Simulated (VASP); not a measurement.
Level of theory: r2SCAN meta-GGA, VASP's PBE PAW potentials (set 64) (plane waves; VASP).

Input for VASP

**INCAR**
```
PREC  =  Accurate
LORBIT  =  11
LWAVE  =  .FALSE.
SYSTEM  =  KMnF3
LMAXMIX  =  4   ! l cut-off of mixed one-centre charges
LASPH  =  .TRUE.
LCHARG  =  .FALSE.
ISPIN  =  2   ! spin-polarised
METAGGA  =  R2SCAN
LREAL  =  .FALSE.   ! projection in real space or not
ISIF  =  2
ENCUT  =  520
EDIFF  =  1E-7   ! SCF stop (eV)
ALGO  =  Normal   ! blocked Davidson
NEDOS  =  601
LMIXTAU  =  .TRUE.
NELM  =  100   ! most electronic steps
ISMEAR  =  -5   ! tetrahedra, Bloechl
LEFG  =  .TRUE.
```

KPOINTS:
```
Automatic mesh
0
Gamma
6 6 6
0 0 0
```

### KPOINTS_OPT
```
k-points along high-symmetry lines
10
Line-mode
Reciprocal
  0.000000   0.000000   0.000000 ! GAMMA
  0.000000   0.500000   0.000000 ! X

  0.000000   0.500000   0.000000 ! X
  0.500000   0.500000   0.000000 ! M

  0.500000   0.500000   0.000000 ! M
  0.000000   0.000000   0.000000 ! GAMMA

  0.000000   0.000000   0.000000 ! GAMMA
  0.500000   0.500000   0.500000 ! R

  0.500000   0.500000   0.500000 ! R
  0.000000   0.500000   0.000000 ! X

  0.500000   0.500000   0.500000 ! R
  0.500000   0.500000   0.000000 ! M
```

### POSCAR
```
KMnF3
1
    4.1826800000     0.0000000000     0.0000000000
    0.0000000000     4.1826800000     0.0000000000
    0.0000000000     0.0000000000     4.1826800000
K Mn F
1 1 3
Direct
  0.5000000000   0.5000000000   0.5000000000
  0.0000000000   0.0000000000   0.0000000000
  0.5000000000   0.0000000000   0.0000000000
  0.0000000000   0.5000000000   0.0000000000
  0.0000000000   0.0000000000   0.5000000000
```

POTCAR, in this order: K_sv Mn_pv F (PBE.64 set). Program: vasp_std. The INCAR's line for the spin-polarised start is left out here.

The run wrote:

**OSZICAR**
```
       N       E                     dE             d eps       ncg     rms          rms(c)
DAV:   1     0.466065420742E+03    0.46607E+03   -0.24210E+04  2184   0.169E+03
DAV:   2    -0.200345257002E+02   -0.48610E+03   -0.47081E+03  2555   0.495E+02
DAV:   3    -0.571125398415E+02   -0.37078E+02   -0.36877E+02  2386   0.144E+02
DAV:   4    -0.590188647081E+02   -0.19063E+01   -0.18743E+01  3724   0.234E+01
DAV:   5    -0.590459031590E+02   -0.27038E-01   -0.26107E-01  2832   0.238E+00    0.152E+01
DAV:   6    -0.476560441499E+02    0.11390E+02   -0.13818E+01  2723   0.340E+01    0.149E+01
DAV:   7    -0.442389128212E+02    0.34171E+01   -0.18575E+00  2627   0.125E+01    0.102E+01
DAV:   8    -0.455740654134E+02   -0.13352E+01   -0.10077E+00  2202   0.922E+00    0.515E+00
DAV:   9    -0.446920774372E+02    0.88199E+00   -0.44686E-01  2202   0.612E+00    0.126E+00
DAV:  10    -0.450886985253E+02   -0.39662E+00   -0.23006E-01  2208   0.439E+00    0.382E-01
DAV:  11    -0.450996958858E+02   -0.10997E-01   -0.15215E-02  2690   0.101E+00    0.193E-01
DAV:  12    -0.450995829872E+02    0.11290E-03   -0.37745E-03  2296   0.541E-01    0.112E-01
DAV:  13    -0.451009512678E+02   -0.13683E-02   -0.14897E-03  2243   0.392E-01    0.361E-02
DAV:  14    -0.451013414700E+02   -0.39020E-03   -0.20559E-04  2375   0.134E-01    0.278E-02
DAV:  15    -0.451012323748E+02    0.10910E-03   -0.38135E-05  2917   0.589E-02    0.700E-03
DAV:  16    -0.451013510635E+02   -0.11869E-03   -0.71403E-05  2199   0.773E-02    0.323E-03
DAV:  17    -0.451013558315E+02   -0.47680E-05   -0.23699E-06  2442   0.140E-02    0.293E-03
DAV:  18    -0.451013553504E+02    0.48113E-06   -0.47618E-07  2345   0.558E-03    0.807E-04
DAV:  19    -0.451013552953E+02    0.55048E-07   -0.71858E-08  1410   0.261E-03
   1 F= -.45101355E+02 E0= -.45101355E+02  d E =0.000000E+00  mag=     5.0000
       N       E                     dE             ncg
       N       E                     dE             ncg
       N       E                     dE             ncg
```

**OUTCAR**
```
------------------------ aborting loop because EDIFF is reached ----------------------------------------
  FORCE on cell =-STRESS in cart. coord.  units (eV):
  Direction    XX          YY          ZZ          XY          YZ          ZX
  --------------------------------------------------------------------------------------
  Total        0.0997485      0.0997485      0.0997485     -0.0000000     -0.0000000     -0.0000000
  in kB        2.1840023      2.1840023      2.1840023     -0.0000000     -0.0000000     -0.0000000
  external PRESSURE =       2.1840023 kB  Pullay stress =       0.0000000 kB
  volume of cell :       73.18
      direct lattice vectors                 reciprocal lattice vectors
     4.182680000  0.000000000  0.000000000     0.239081163  0.000000000  0.000000000
     0.000000000  4.182680000  0.000000000     0.000000000  0.239081163  0.000000000
     0.000000000  0.000000000  4.182680000     0.000000000  0.000000000  0.239081163
 POSITION                                       TOTAL-FORCE (eV/Angst)
 -----------------------------------------------------------------------------------
      2.09134      2.09134      2.09134         0.000000      0.000000      0.000000
      0.00000      0.00000      0.00000         0.000000      0.000000      0.000000
      2.09134      0.00000      0.00000         0.000000      0.000000      0.000000
      0.00000      2.09134      0.00000         0.000000      0.000000      0.000000
      0.00000      0.00000      2.09134         0.000000      0.000000      0.000000
 -----------------------------------------------------------------------------------
    total drift:                                0.000000      0.000000     -0.000000
  FREE ENERGIE OF THE ION-ELECTRON SYSTEM (eV)
  ---------------------------------------------------
  free  energy   TOTEN  =       -45.1013552953 eV

  energy  without entropy=      -45.1013552953  energy(sigma->0) =      -45.10135530

 total charge

# of ion       s       p       d       tot
------------------------------------------
    1        1.954   5.676   0.017   7.646
    2        0.176   6.155   4.967  11.299
    3        1.736   4.395   0.000   6.131
    4        1.736   4.395   0.000   6.131
    5        1.736   4.395   0.000   6.131
--------------------------------------------------
tot          7.339  25.016   4.984  37.338

 magnetization (x)

# of ion       s       p       d       tot
------------------------------------------
    1       -0.000  -0.000   0.000  -0.001
    2        0.022   0.022   4.577   4.621
    3        0.007   0.055   0.000   0.062
    4        0.007   0.055   0.000   0.062
    5        0.007   0.055   0.000   0.062
--------------------------------------------------
tot          0.042   0.187   4.577   4.806

 Electric field gradients after diagonalization (V/A^2)
 (convention: |V_zz| > |V_xx| > |V_yy|)
----------------------------------------------------------------------
 ion       V_xx      V_yy      V_zz     asymmetry (V_yy - V_xx)/ V_zz
----------------------------------------------------------------------
   1      -0.000    -0.000    -0.000      -0.876
   2      -0.000     0.000     0.000       0.155
   3     -27.551   -27.551    55.102       0.000
   4     -27.551   -27.551    55.102       0.000
   5     -27.551   -27.551    55.102       0.000
```
(Selected blocks of OUTCAR.)

The run has a spin-polarised start. With one Mn in the cell, the order is ferromagnetic. Other spin orders were not tried in this run.

The structure comes from a computed database's KMnF3 entry (Pm-3m); how it stands against other phases isn't given here. The cell was not relaxed at this level.
